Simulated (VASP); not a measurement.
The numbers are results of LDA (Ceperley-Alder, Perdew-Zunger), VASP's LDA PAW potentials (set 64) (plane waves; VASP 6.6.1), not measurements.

VASP input:

POSCAR:
```
CsSnI3
1
    6.0249403238     0.0000000000    -0.0000000000
   -0.0000000000     6.0249403238    -0.0000000000
    0.0000000000     0.0000000000     6.0249403238
Cs Sn I
1 1 3
Direct
  0.0000000000   0.0000000000   0.0000000000
  0.5000000000   0.5000000000   0.5000000000
  0.5000000000   0.0000000000   0.5000000000
  0.0000000000   0.5000000000   0.5000000000
  0.5000000000   0.5000000000   0.0000000000
```

### INCAR
```
ALGO=Normal
EDIFF=1E-8
EDIFFG=-0.001
ENCUT=400
IBRION=1
ISIF=2
ISMEAR=0
LASPH=.True.
LCHARG=.False.
LMAXMIX=4
LREAL=.False.
LWAVE=.False.
NELM=100
NSW=30
PREC=Accurate
SIGMA=0.05
SYSTEM=CsSnI3
```

KPOINTS:
```
Automatic mesh
0
Gamma
4 4 4
0 0 0
```

POTCAR, in this order: Cs_sv Sn_d I (LDA.64 set). Program: vasp_std.

The resulting files:

File OUTCAR:
```
 ion  position               nearest neighbor table
   1  0.000  0.000  0.000-
   2  0.500  0.500  0.500-   3 3.01   4 3.01   5 3.01   5 3.01   3 3.01   4 3.01
   3  0.500  0.000  0.500-   2 3.01   2 3.01
   4  0.000  0.500  0.500-   2 3.01   2 3.01
   5  0.500  0.500  0.000-   2 3.01   2 3.01
  LATTYP: Found a simple cubic cell.
 ALAT       =     6.0249403238
 Subroutine PRICEL returns:
 Original cell was already a primitive cell.
 Subroutine GETGRP returns: Found 48 space group operations
The static configuration has the point symmetry O_h .
The dynamic configuration has the point symmetry O_h .
 Subroutine INISYM returns: Found 48 space group operations
 Subroutine IBZKPT returns following result:
 Found     10 irreducible k-points:

 Following reciprocal coordinates:
            Coordinates               Weight
  0.000000  0.000000  0.000000      1.000000
  0.250000  0.000000  0.000000      6.000000
  0.500000  0.000000  0.000000      3.000000
  0.250000  0.250000  0.000000     12.000000
  0.500000  0.250000  0.000000     12.000000
  0.500000  0.500000  0.000000      3.000000
...
```

File OSZICAR:
```
       N       E                     dE             d eps       ncg     rms          rms(c)
DAV:   1     0.324315404038E+03    0.32432E+03   -0.16210E+04   520   0.130E+03
DAV:   2     0.210580507788E+02   -0.30326E+03   -0.29781E+03   620   0.286E+02
DAV:   3    -0.147631074206E+02   -0.35821E+02   -0.35407E+02   604   0.114E+02
DAV:   4    -0.161826684645E+02   -0.14196E+01   -0.14168E+01   736   0.266E+01
DAV:   5    -0.162103232710E+02   -0.27655E-01   -0.27619E-01   738   0.306E+00    0.518E+00
DAV:   6    -0.160332618714E+02    0.17706E+00   -0.31612E-01   690   0.328E+00    0.342E+00
DAV:   7    -0.160074392816E+02    0.25823E-01   -0.22881E-01   704   0.219E+00    0.744E-01
DAV:   8    -0.160045366064E+02    0.29027E-02   -0.35151E-02   620   0.128E+00    0.262E-01
DAV:   9    -0.160045340761E+02    0.25303E-05   -0.14202E-03   690   0.233E-01    0.104E-01
DAV:  10    -0.160045194129E+02    0.14663E-04   -0.39625E-04   664   0.134E-01    0.417E-02
DAV:  11    -0.160045076239E+02    0.11789E-04   -0.98374E-05   660   0.688E-02    0.126E-02
DAV:  12    -0.160045075733E+02    0.50647E-07   -0.10552E-05   672   0.201E-02    0.120E-02
DAV:  13    -0.160045074673E+02    0.10600E-06   -0.41250E-07   728   0.380E-03    0.316E-03
DAV:  14    -0.160045073723E+02    0.94929E-07   -0.31877E-07   670   0.453E-03    0.594E-04
DAV:  15    -0.160045073736E+02   -0.12915E-08   -0.43989E-08   626   0.136E-03
   1 F= -.16004507E+02 E0= -.16003905E+02  d E =-.160045E+02
```

OUTCAR:
```
------------------------ aborting loop because EDIFF is reached ----------------------------------------
  FORCE on cell =-STRESS in cart. coord.  units (eV):
  Direction    XX          YY          ZZ          XY          YZ          ZX
  --------------------------------------------------------------------------------------
  Total        0.3776088      0.3776088      0.3776088      0.0000000     -0.0000000     -0.0000000
  in kB        2.7662692      2.7662692      2.7662692      0.0000000     -0.0000000     -0.0000000
  external PRESSURE =       2.7662692 kB  Pullay stress =       0.0000000 kB
  volume of cell :      218.70
      direct lattice vectors                 reciprocal lattice vectors
     6.024940324  0.000000000  0.000000000     0.165976748  0.000000000  0.000000000
     0.000000000  6.024940324  0.000000000     0.000000000  0.165976748  0.000000000
     0.000000000  0.000000000  6.024940324     0.000000000  0.000000000  0.165976748
 POSITION                                       TOTAL-FORCE (eV/Angst)
 -----------------------------------------------------------------------------------
      0.00000      0.00000      0.00000         0.000000      0.000000      0.000000
      3.01247      3.01247      3.01247         0.000000      0.000000      0.000000
      3.01247      0.00000      3.01247         0.000000      0.000000      0.000000
      0.00000      3.01247      3.01247         0.000000      0.000000      0.000000
      3.01247      3.01247      0.00000         0.000000      0.000000      0.000000
 -----------------------------------------------------------------------------------
    total drift:                               -0.000000      0.000000     -0.000000
  FREE ENERGIE OF THE ION-ELECTRON SYSTEM (eV)
  ---------------------------------------------------
  free  energy   TOTEN  =       -16.0045073736 eV

  energy  without entropy=      -16.0033021897  energy(sigma->0) =      -16.00390478

 reached required accuracy - stopping structural energy minimisation
```
(Selected blocks of OUTCAR.)

File OUTCAR:
```
 val. band max:        2.9892307046   @ k =   0.5000   0.5000   0.2500

 cond. band min:       3.6669930929   @ k =   0.5000   0.5000   0.5000


 Fermi energy:         3.6517645203

 k-point     1 :       0.0000    0.0000    0.0000
  band No.  band energies     occupation
      1     -18.7864      2.00000
      2     -18.5468      2.00000
      3     -18.5468      2.00000
      4     -18.5077      2.00000
      5     -18.5077      2.00000
      6     -18.5077      2.00000
      7     -10.2835      2.00000
      8      -9.3484      2.00000
      9      -9.3484      2.00000
     10      -5.6034      2.00000
     11      -5.6034      2.00000
     12      -5.6034      2.00000
     13      -2.7936      2.00000
     14      -1.7405      2.00000
     15      -1.7405      2.00000
     16      -1.7405      2.00000
     17       0.9189      2.00000
     18       0.9189      2.00000
     19       0.9189      2.00000
     20       1.1357      2.00000
     21       1.1357      2.00000
     22       1.1357      2.00000
     23       5.2973      0.00000
     24       6.1121      0.00000
     25       6.1121      0.00000
     26       6.5148      0.00000

 k-point     2 :       0.2500    0.0000    0.0000
  band No.  band energies     occupation
      1     -18.7860      2.00000
      2     -18.5468      2.00000
      3     -18.5454      2.00000
      4     -18.5079      2.00000
      5     -18.5079      2.00000
      6     -18.5077      2.00000
      7     -10.1892      2.00000
      8      -9.4750      2.00000
      9      -9.3460      2.00000
     10      -5.5967      2.00000
     11      -5.5967      2.00000
     12      -5.5853      2.00000
     13      -3.5304      2.00000
     14      -1.6831      2.00000
     15      -1.6831      2.00000
     16      -0.5330      2.00000
     17       0.7870      2.00000
     18       0.7870      2.00000
     19       0.8000      2.00000
     20       1.0334      2.00000
     21       1.0334      2.00000
     22       1.1412      2.00000
...
```

Unless said otherwise, spin-orbit coupling is left out, though it shifts the bands of the heavy elements here. The two band edges printed above don't bound a gap: at k = (0.5, 0.5, 0.5), three degenerate levels at 3.667 eV are each one-third filled (occupation 0.667 of 2), so this run gives a metal without a gap.

The compound is CsSnI3 in the cubic perovskite structure, the ideal cubic form; the compound distorts at low or room temperature. It was relaxed first, which changed the volume by -9 %. The start is the result of an earlier pass.
